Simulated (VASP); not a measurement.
# MgCo2 (Pn-3m) in VASP: notebook

The runs below take MgCo2 through single point, with r2SCAN.

All numbers are computed with VASP 6.6.1; they aren't measurements. Logs are shortened: lines on timing, memory, paths and dates and some standing lists are left out, and cuts for length are marked.

### 1 The cell of the first run

The structure is cubic, space group Pn-3m (No. 224). Conventional cell: a = 4.374 Å, b = 4.374 Å, c = 4.374 Å, α = 90.00°, β = 90.00°, γ = 90.00°. Within 2.5 Å of Mg (site symmetry -43m) lie 4 Co at 1.89 Å. Co (site symmetry -3m) has 2 Mg at 1.89 Å within 2.5 Å.

### 2 Single point, r2SCAN, collinear spin, ferromagnetic start

POSCAR

```
MgCo2
1.0
    4.3739736991      0.0000000000      0.0000000000
    0.0000000000      4.3739736991      0.0000000000
    0.0000000000      0.0000000000      4.3739736991
Mg Co
2 4
Direct
    0.0000000000      0.0000000000      0.0000000000
    0.5000000000      0.5000000000      0.5000000000
    0.2500000000      0.2500000000      0.2500000000
    0.2500000000      0.7500000000      0.7500000000
    0.7500000000      0.7500000000      0.2500000000
    0.7500000000      0.2500000000      0.7500000000
```

INCAR.step1

```
SYSTEM = MgCo2
  PREC = Accurate
  ENCUT = 660
  ISMEAR = 0
  SIGMA = 0.1
  LREAL = .FALSE.
  LASPH = .TRUE.
  NELM = 200
  ISPIN = 2
  MAGMOM = 0 0 3 3 3 3
  LMAXMIX = 4
  NBANDS = 33
  GGA = PE
  ALGO = Normal
  EDIFF = 1E-5
  LWAVE = .TRUE.
  LCHARG = .FALSE.
  GGA_COMPAT = .FALSE.
```

INCAR.step2

```
SYSTEM = MgCo2
  PREC = Accurate
  ENCUT = 660
  EDIFF = 1E-6
  ISMEAR = 0
  SIGMA = 0.1
  LREAL = .FALSE.
  LASPH = .TRUE.
  NELM = 200
  ALGO = Normal
  ISIF = 2
  LWAVE = .FALSE.
  LCHARG = .FALSE.
  ISPIN = 2
  MAGMOM = 0 0 3 3 3 3
  LORBIT = 11
  LMAXMIX = 4
  METAGGA = R2SCAN
  LMIXTAU = .TRUE.
  NBANDS = 33
  ISTART = 1
  GGA_COMPAT = .FALSE.
```

KPOINTS

```
Automatic mesh
0
G
  4 4 4
  0 0 0
```

Potentials or basis: VASP PAW PBE potentials, release 64 (Mg, Co).

Launch:

```bash
cat potpaw_PBE.64/Mg/POTCAR potpaw_PBE.64/Co/POTCAR > POTCAR
cp INCAR.step1 INCAR
mpirun -np 1 vasp_std > vasp.out
cp INCAR.step2 INCAR
mpirun -np 1 vasp_std > vasp.out
```

OUTCAR:

```text
SYSTEM = MgCo2
   PREC = Accurate
   ENCUT = 660
   EDIFF = 1E-6
   ISMEAR = 0
   LREAL = .FALSE.
   LASPH = .TRUE.
   NELM = 200
   ISIF = 2
   ISPIN = 2
   LORBIT = 11
   METAGGA = R2SCAN
   ISTART = 1

 ion  position               nearest neighbor table
   1  0.000  0.000  0.000-   3 1.89   4 1.89   5 1.89   6 1.89
   2  0.500  0.500  0.500-   3 1.89   4 1.89   5 1.89   6 1.89
   3  0.250  0.250  0.250-   1 1.89   2 1.89   4 3.09   5 3.09   6 3.09   4 3.09   6 3.09   4 3.09
                             5 3.09   4 3.09   5 3.09   6 3.09   6 3.09   5 3.09
   4  0.250  0.750  0.750-   1 1.89   2 1.89   3 3.09   5 3.09   6 3.09   3 3.09   5 3.09   3 3.09
                             6 3.09   3 3.09   5 3.09   6 3.09   5 3.09   6 3.09
   5  0.750  0.750  0.250-   1 1.89   2 1.89   3 3.09   4 3.09   6 3.09   4 3.09   6 3.09   3 3.09
                             6 3.09   6 3.09   3 3.09   4 3.09   4 3.09   3 3.09
   6  0.750  0.250  0.750-   1 1.89   2 1.89   3 3.09   4 3.09   5 3.09   3 3.09   5 3.09   4 3.09
                             5 3.09   5 3.09   3 3.09   4 3.09   3 3.09   4 3.09

  LATTYP: Found a simple cubic cell.
 ALAT       =     4.3739736991

  Lattice vectors:

 A1 = (   4.3739736991,   0.0000000000,   0.0000000000)
 A2 = (   0.0000000000,   4.3739736991,   0.0000000000)
 A3 = (   0.0000000000,   0.0000000000,   4.3739736991)

Analysis of symmetry for initial positions (statically):
=====================================================================
 Subroutine PRICEL returns:
 Original cell was already a primitive cell.

 Routine SETGRP: Setting up the symmetry group for a
 simple cubic supercell.

 Subroutine GETGRP returns: Found 48 space group operations
 (whereof 24 operations were pure point group operations)
 out of a pool of 48 trial point group operations.

The static configuration has the point symmetry T_d .
 The point group associated with its full space group is O_h .

Analysis of symmetry for dynamics (positions and initial velocities):
=====================================================================
 Subroutine PRICEL returns:
 Original cell was already a primitive cell.

 Routine SETGRP: Setting up the symmetry group for a
 simple cubic supercell.

 Subroutine GETGRP returns: Found 48 space group operations
 (whereof 24 operations were pure point group operations)
 out of a pool of 48 trial point group operations.

The dynamic configuration has the point symmetry T_d .
 The point group associated with its full space group is O_h .

Analysis of structural, dynamic, and magnetic symmetry:
[... 141 lines left out ...]
 NGX is ok and might be reduce to    40
   NGX = 19   NGY = 19   NGZ = 19

 number of electron      40.0000019 magnetization       4.5248766

 Free energy of the ion-electron system (eV)
  ---------------------------------------------------
  ext. energy  EPLUGINS =         0.00000000
  ---------------------------------------------------
  free energy    TOTEN  =       -41.90321470 eV

  energy without entropy =      -41.88765185  energy(sigma->0) =      -41.89543327

 E-fermi :   5.8006     XC(G=0): -11.9756

 val. band max:        5.7409502798   @ k =   0.2500   0.2500   0.0000
 cond. band min:       5.8188412051   @ k =   0.2500   0.2500   0.0000
 fundamental gap:      0.0778909253
 Fermi energy:         5.8005701465

 spin component 1

 k-point     1 :       0.0000    0.0000    0.0000
  band No.  band energies     occupation
      1      -1.3999      1.00000
      2       2.3786      1.00000
      3       2.3786      1.00000
      4       2.3786      1.00000
      5       2.5204      1.00000
      6       2.5205      1.00000
[... 339 lines left out ...]
     31      18.6938      0.00000
     32      18.6938      0.00000
 Fermi energy:         5.8005701465

 spin component 2

 k-point     1 :       0.0000    0.0000    0.0000
  band No.  band energies     occupation
      1      -1.8119      1.00000
      2       2.8321      1.00000
      3       2.8322      1.00000
      4       2.8322      1.00000
      5       4.1289      1.00000
      6       4.6263      1.00000
[... 339 lines left out ...]
     31      18.7771      0.00000
     32      18.7772      0.00000
 [bands above 32 left out]

------------------------ aborting loop because EDIFF is reached ----------------------------------------

  FORCE on cell =-STRESS in cart. coord.  units (eV):
  Direction    XX          YY          ZZ          XY          YZ          ZX
  --------------------------------------------------------------------------------------
  -------------------------------------------------------------------------------------
  Total       19.2214010     19.2214010     19.2214010     -0.0000000      0.0000000     -0.0000000
  in kB      368.0163552    368.0163552    368.0163552     -0.0000000      0.0000000     -0.0000000
  external PRESSURE =     368.0163552 kB  Pullay stress =       0.0000000 kB

 VOLUME and BASIS-vectors are now :
 -----------------------------------------------------------------------------
  energy-cutoff  :      660.00
  volume of cell :       83.68
      direct lattice vectors                 reciprocal lattice vectors
     4.373973699  0.000000000  0.000000000     0.228625060  0.000000000  0.000000000
     0.000000000  4.373973699  0.000000000     0.000000000  0.228625060  0.000000000
     0.000000000  0.000000000  4.373973699     0.000000000  0.000000000  0.228625060

 POSITION                                       TOTAL-FORCE (eV/Angst)
 -----------------------------------------------------------------------------------
      0.00000      0.00000      0.00000        -0.000000      0.000000      0.000000
      2.18699      2.18699      2.18699        -0.000000      0.000000      0.000000
      1.09349      1.09349      1.09349        -0.000000      0.000000      0.000000
      1.09349      3.28048      3.28048         0.000000      0.000000     -0.000000
      3.28048      3.28048      1.09349        -0.000000     -0.000000     -0.000000
      3.28048      1.09349      3.28048        -0.000000     -0.000000      0.000000
 -----------------------------------------------------------------------------------
    total drift:                               -0.000000      0.000000     -0.000000

  FREE ENERGIE OF THE ION-ELECTRON SYSTEM (eV)
  ---------------------------------------------------
  free  energy   TOTEN  =       -41.9032146966 eV

  energy  without entropy=      -41.8876518468  energy(sigma->0) =      -41.89543327

 total charge

# of ion       s       p       d       tot
------------------------------------------
    1        0.366   0.347   0.177   0.891
    2        0.366   0.347   0.177   0.891
    3        0.408   0.264   7.569   8.241
    4        0.408   0.264   7.569   8.241
    5        0.408   0.264   7.569   8.241
    6        0.408   0.264   7.569   8.241
--------------------------------------------------
tot          2.366   1.751  30.630  34.746

 magnetization (x)

# of ion       s       p       d       tot
------------------------------------------
    1       -0.020  -0.037  -0.014  -0.071
    2       -0.020  -0.037  -0.014  -0.071
    3       -0.011  -0.042   1.355   1.303
    4       -0.011  -0.042   1.355   1.303
    5       -0.011  -0.042   1.355   1.303
    6       -0.011  -0.042   1.355   1.303
--------------------------------------------------
tot         -0.085  -0.240   5.393   5.068
```

OSZICAR.step1:

```text
N       E                     dE             d eps       ncg     rms          rms(c)
DAV:   1     0.304146540119E+03    0.30415E+03   -0.20332E+04  1320   0.168E+03
DAV:   2     0.589519683211E+01   -0.29825E+03   -0.28034E+03  1320   0.321E+02
DAV:   3    -0.121066573907E+02   -0.18002E+02   -0.16778E+02  1529   0.106E+02
DAV:   4    -0.124235655808E+02   -0.31691E+00   -0.31614E+00  1476   0.125E+01
DAV:   5    -0.124345295789E+02   -0.10964E-01   -0.10963E-01  1880   0.179E+00    0.151E+01
DAV:   6    -0.140868480174E+02   -0.16523E+01   -0.19761E+01  1478   0.555E+01    0.128E+01
DAV:   7    -0.120849604555E+02    0.20019E+01   -0.82185E+00  1466   0.352E+01    0.339E+00
DAV:   8    -0.121053435755E+02   -0.20383E-01   -0.18712E-01  1772   0.384E+00    0.177E+00
DAV:   9    -0.120976734233E+02    0.76702E-02   -0.27166E-02  1760   0.148E+00    0.991E-01
DAV:  10    -0.120940796497E+02    0.35938E-02   -0.47057E-03  1631   0.810E-01    0.351E-01
DAV:  11    -0.120939680057E+02    0.11164E-03   -0.12126E-03  1516   0.353E-01    0.627E-02
DAV:  12    -0.120939232055E+02    0.44800E-04   -0.16655E-04  1478   0.179E-01    0.410E-02
DAV:  13    -0.120939039731E+02    0.19232E-04   -0.15882E-05   770   0.446E-02    0.135E-02
DAV:  14    -0.120938974301E+02    0.65430E-05   -0.71718E-06   728   0.204E-02
   1 F= -.12093897E+02 E0= -.12087377E+02  d E =-.130409E-01  mag=     4.4536
```

Run time: 7.6 min. Hardware: 1 thread of Oxide Virtual Turin-like, shared host; peak memory 0.31 GiB.

Results:

* Free energy: -41.9032 eV
* Pressure: 36.8 GPa
* Net moment: 4.52 μB per cell
* Site moments: Mg -0.07; Co +1.30 μB
* Valence electrons inside the program's atomic spheres: Mg 0.89; Co 8.24

Levels at points of the mesh, in eV from the Fermi level:
Spin up:
```
           k point  band 19  band 20  band 21  band 22  band 23  band 24  band 25  band 26
(0.00, 0.00, 0.00)    -0.87    -0.87    -0.87     0.91     0.91     1.27     3.77     3.77
(0.50, 0.00, 0.00)    -1.24    -1.24    -1.09    -1.09     3.93     3.93     4.16     4.16
(0.50, 0.50, 0.00)    -1.41    -1.41    -0.83    -0.83    -0.32    -0.32     5.92     5.92
(0.50, 0.50, 0.50)    -1.12    -1.12    -1.12    -1.03    -1.03    -0.97     1.32     1.32
```
Spin down:
```csv
k point,band 14,band 15,band 16,band 17,band 18,band 19,band 20,band 21,band 22,band 23
"(0.00, 0.00, 0.00)",0.02,0.02,0.37,0.37,0.90,1.01,1.01,1.01,1.74,1.74
"(0.50, 0.00, 0.00)",-0.45,-0.34,-0.34,-0.13,-0.13,0.94,0.94,1.50,1.50,4.05
"(0.50, 0.50, 0.00)",-0.75,-0.59,-0.59,-0.31,-0.31,1.08,1.08,1.31,1.31,1.51
"(0.50, 0.50, 0.50)",-0.67,-0.67,-0.67,-0.37,-0.37,-0.37,1.21,1.21,1.34,1.34
```

Caveat: atoms lie so close that the PAW spheres overlap strongly, which falsifies energies and pressures; the cell stands under pressure; the PAW data sets were made with another functional, which shifts forces and pressure a little.

### 3 Single point, r2SCAN, collinear spin, ferromagnetic start

This run uses another cell than the first one, of 29.87 Å³/atom.

Changes to POSCAR since step 2:

```diff
@@ -2,5 +2,5 @@
 1.0
-    4.3739736991      0.0000000000      0.0000000000
-    0.0000000000      4.3739736991      0.0000000000
-    0.0000000000      0.0000000000      4.3739736991
+    5.6379303977      0.0000000000      0.0000000000
+    0.0000000000      5.6379303977      0.0000000000
+    0.0000000000      0.0000000000      5.6379303977
 Mg Co
```

INCAR.step1

```
SYSTEM = MgCo2
PREC     = Accurate       ! precision mode
ENCUT    = 660            ! plane-wave cutoff, eV
ISMEAR   = 0              ! smearing method
SIGMA    = 0.1            ! smearing width, eV
LREAL    = .False.        ! projectors in reciprocal space
LASPH    = .True.         ! aspherical terms in the spheres
NELM     = 200            ! most SCF steps
ISPIN    = 2              ! spin polarisation
MAGMOM   = 0 0 1.38 1.38 1.38 1.38 ! initial moments
LMAXMIX  = 4              ! l up to which the mixer works
NBANDS   = 33             ! bands
GGA      = PE             ! functional
ALGO     = Normal         ! electronic algorithm
EDIFF    = 1E-5           ! SCF threshold, eV
LWAVE    = .True.         ! write WAVECAR
LCHARG   = .False.        ! write CHGCAR
GGA_COMPAT= .False.
```

INCAR.step2

```
SYSTEM = MgCo2
PREC     = Accurate       ! precision mode
ENCUT    = 660            ! plane-wave cutoff, eV
EDIFF    = 1E-6           ! SCF threshold, eV
ISMEAR   = 0              ! smearing method
SIGMA    = 0.1            ! smearing width, eV
LREAL    = .False.        ! projectors in reciprocal space
LASPH    = .True.         ! aspherical terms in the spheres
NELM     = 200            ! most SCF steps
ALGO     = Normal         ! electronic algorithm
ISIF     = 2              ! what is computed and relaxed
LWAVE    = .False.        ! write WAVECAR
LCHARG   = .False.        ! write CHGCAR
ISPIN    = 2              ! spin polarisation
MAGMOM   = 0 0 1.38 1.38 1.38 1.38 ! initial moments
LORBIT   = 11             ! projections on sites
LMAXMIX  = 4              ! l up to which the mixer works
METAGGA  = R2SCAN         ! meta-GGA
LMIXTAU  = .True.       
NBANDS   = 33             ! bands
ISTART   = 1            
GGA_COMPAT= .False.
```

KPOINTS

```
regular mesh
0
Gamma
  4 4 4
  0 0 0
```

Potentials or basis: VASP PAW PBE potentials, release 64 (Mg, Co).

Launch:

```bash
cat potpaw_PBE.64/Mg/POTCAR potpaw_PBE.64/Co/POTCAR > POTCAR
cp INCAR.step1 INCAR
mpirun -np 1 vasp_std > vasp.out
cp INCAR.step2 INCAR
mpirun -np 1 vasp_std > vasp.out
```

It took 18 min on 1 thread of Oxide Virtual Turin-like, shared host; peak memory 0.48 GiB.

Results (log left out):

| Item | Value |
| --- | --- |
| Free energy | -47.7471 eV |
| Pressure | 0.3 GPa |
| Net moment | 8.41 μB per cell |
| Site moments | Mg -0.03; Co +2.07 μB |
| Valence electrons inside the program's atomic spheres | Mg 0.43; Co 7.80 |

Levels at points of the mesh, in eV from the Fermi level:
Spin up:
| k point | band 22 | band 23 | band 24 | band 25 | band 26 | band 27 |
| --- | --- | --- | --- | --- | --- | --- |
| (0.00, 0.00, 0.00) | -1.47 | 0.01 | 0.01 | 0.01 | 1.03 | 1.03 |
| (0.50, 0.00, 0.00) | -1.80 | 0.08 | 0.08 | 0.75 | 0.75 | 2.31 |
| (0.50, 0.50, 0.00) | -1.83 | -1.59 | -1.59 | 1.57 | 1.57 | 2.63 |
| (0.50, 0.50, 0.50) | -1.16 | -1.16 | -1.16 | -0.95 | -0.34 | -0.34 |
Spin down:
```csv
k point,band 13,band 14,band 15,band 16,band 17,band 18,band 19,band 20
"(0.00, 0.00, 0.00)",-0.65,-0.65,0.85,0.85,0.85,1.08,1.08,1.33
"(0.50, 0.00, 0.00)",-0.72,-0.72,0.54,0.54,0.98,0.98,1.12,1.12
"(0.50, 0.50, 0.00)",-0.78,-0.78,-0.44,-0.44,0.94,0.94,1.02,1.02
"(0.50, 0.50, 0.50)",-0.81,-0.57,-0.57,-0.57,-0.28,-0.28,-0.28,0.42
```

Caveat: the PAW data sets were made with another functional, which shifts forces and pressure a little.
